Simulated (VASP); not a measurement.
All values below come from PBE GGA, VASP's PBE PAW potentials (set 64) (plane waves; VASP).

VASP ran on this input.

### POSCAR
```
Rb
1
   -2.8073410000     2.8831920000     2.7872310000
    2.8073410000    -2.8831920000     2.7872310000
    2.8073410000     2.8831920000    -2.7872310000
Rb
1
Direct
  0.0000000000   0.0000000000   0.0000000000
```

**INCAR**
```
# general
SYSTEM   =  Rb
PREC     =  Accurate
ENCUT    =  400
LREAL    =  .False.
LASPH    =  .True.

# electronic loop
EDIFF    =  1E-6
NELM     =  100
ALGO     =  Normal
IMIX     =  4
AMIX     =  0.2
BMIX     =  1.0
LMAXMIX  =  4

# smearing
ISMEAR   =  1
SIGMA    =  0.1

# functional
GGA      =  PE

# ions
ISIF     =  2

# output
LWAVE    =  .False.
LCHARG   =  .False.
```

KPOINTS:
```
Regular mesh
0
gamma
 8 8 8
```

POTCAR, in this order: Rb_sv (PBE.64 set). Program: vasp_std.

What VASP printed:

**OSZICAR**
```
       N       E                     dE             d eps       ncg     rms          rms(c)
DAV:   1     0.410030459315E+02    0.41003E+02   -0.29354E+03  1520   0.661E+02
DAV:   2     0.126537586651E+01   -0.39738E+02   -0.39206E+02  1680   0.131E+02
DAV:   3    -0.872427417781E+00   -0.21378E+01   -0.21269E+01  2048   0.343E+01
DAV:   4    -0.927860605094E+00   -0.55433E-01   -0.55317E-01  2512   0.482E+00
DAV:   5    -0.928188414946E+00   -0.32781E-03   -0.32781E-03  2336   0.277E-01    0.119E+00
DAV:   6    -0.928530039962E+00   -0.34163E-03   -0.51079E-04  2456   0.160E-01    0.952E-01
DAV:   7    -0.929587216120E+00   -0.10572E-02   -0.63346E-03  2024   0.536E-01    0.596E-02
DAV:   8    -0.929728884429E+00   -0.14167E-03   -0.17068E-04  2112   0.122E-01    0.330E-02
DAV:   9    -0.929756709498E+00   -0.27825E-04   -0.42398E-05  2320   0.563E-02    0.119E-02
DAV:  10    -0.929756929474E+00   -0.21998E-06   -0.66736E-06  2392   0.178E-02
   1 F= -.92975693E+00 E0= -.92929722E+00  d E =-.137912E-02
```

File OUTCAR:
```
------------------------ aborting loop because EDIFF is reached ----------------------------------------
  FORCE on cell =-STRESS in cart. coord.  units (eV):
  Direction    XX          YY          ZZ          XY          YZ          ZX
  --------------------------------------------------------------------------------------
  Total        0.0003210      0.0355116     -0.0001652      0.0000000      0.0000000      0.0000000
  in kB        0.0056994      0.6304905     -0.0029325      0.0000000      0.0000000      0.0000000
  external PRESSURE =       0.2110858 kB  Pullay stress =       0.0000000 kB
  volume of cell :       90.24
      direct lattice vectors                 reciprocal lattice vectors
    -2.807341000  2.883192000  2.787231000     0.000000000  0.173418905  0.179389509
     2.807341000 -2.883192000  2.787231000     0.178104477  0.000000000  0.179389509
     2.807341000  2.883192000 -2.787231000     0.178104477  0.173418905  0.000000000
 POSITION                                       TOTAL-FORCE (eV/Angst)
 -----------------------------------------------------------------------------------
      0.00000      0.00000      0.00000         0.000000     -0.000000     -0.000000
 -----------------------------------------------------------------------------------
    total drift:                                0.000000      0.000000     -0.000000
  FREE ENERGIE OF THE ION-ELECTRON SYSTEM (eV)
  ---------------------------------------------------
  free  energy   TOTEN  =        -0.9297569295 eV

  energy  without entropy=       -0.9283778073  energy(sigma->0) =       -0.92929722
```
(Selected blocks of OUTCAR.)

The compound is Rb in the bcc structure. The cell was not relaxed at this level, and the lattice is strained from cubic to body-centred orthorhombic. The run is one of a series of settings (AMIX = 0.2, BMIX = 1.0, IMIX = 4 against the base run), some of them coarse on purpose.
